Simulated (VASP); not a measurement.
Calculation: PBE GGA, VASP's PBE PAW potentials (set 64) (plane waves; VASP).

Gaps are without spin-orbit coupling.

Question: Order these relaxed crystals by band gap, smallest first: ZnS, F-43m (216); ZrO2, Fm-3m (225); SiC, F-43m (216); SrCl2, Fm-3m (225).

Answer: SiC, F-43m (216) (1.37 eV), ZnS, F-43m (216) (2.02 eV), ZrO2, Fm-3m (225) (3.31 eV), SrCl2, Fm-3m (225) (5.23 eV)
